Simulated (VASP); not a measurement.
These are LDA (Ceperley-Alder, Perdew-Zunger), VASP's LDA PAW potentials (set 64) (plane waves; VASP 6.6.1) values and carry that method's errors.

VASP ran on this input.

KPOINTS:
```
k-points along high-symmetry lines
10
Line-mode
Reciprocal
  0.000000   0.000000   0.000000 ! GAMMA
  0.500000  -0.000000   0.000000 ! M

  0.500000  -0.000000   0.000000 ! M
  0.333333   0.333333   0.000000 ! K

  0.333333   0.333333   0.000000 ! K
  0.000000   0.000000   0.000000 ! GAMMA

  0.000000   0.000000   0.000000 ! GAMMA
  0.000000   0.000000   0.500000 ! A

  0.000000   0.000000   0.500000 ! A
  0.500000  -0.000000   0.500000 ! L

  0.500000  -0.000000   0.500000 ! L
  0.333333   0.333333   0.500000 ! H

  0.333333   0.333333   0.500000 ! H
  0.000000   0.000000   0.500000 ! A

  0.500000  -0.000000   0.500000 ! L
  0.500000  -0.000000   0.000000 ! M

  0.333333   0.333333   0.500000 ! H
  0.333333   0.333333   0.000000 ! K
```

INCAR:
```
# general
SYSTEM   =  PbI2
PREC     =  Accurate
ENCUT    =  520
LREAL    =  .FALSE.
LASPH    =  .TRUE.
ICHARG   =  11

# electronic loop
EDIFF    =  1E-7
NELM     =  100
ALGO     =  Normal
LMAXMIX  =  4

# smearing
ISMEAR   =  0
SIGMA    =  0.05

# output
LWAVE    =  .FALSE.
LCHARG   =  .FALSE.
LORBIT   =  11
```

File POSCAR:
```
PbI2
1
    2.2320499281    -3.8660240292     0.0000000000
    2.2320499281     3.8660240292    -0.0000000000
    0.0000000000    -0.0000000000     6.8055550212
Pb I
1 2
Direct
  0.0000000000   0.0000000000   0.0000000000
  0.3333330000   0.6666670000   0.2747007467
  0.6666670000   0.3333330000   0.7252992533
```

POTCAR, in this order: Pb_d I (LDA.64 set). Program: vasp_std. Read from the step before: CHGCAR.

Task: What will the output report for the number of k-points along the path, repeated segment ends included (NKPTS), largest plane-wave count, number of space-group operations, FFT grid (NGX, NGY, NGZ)?

Result: 
```
Item                                          Result
--------------------------------------  ------------
number of k-points (NKPTS)                        90
largest plane-wave count                        3198
number of space-group operations                  12
FFT grid (NGX, NGY, NGZ)                36 × 36 × 54
```

The compound is PbI2 in the 1T layered structure. It was relaxed first, which changed the volume by -7 %.
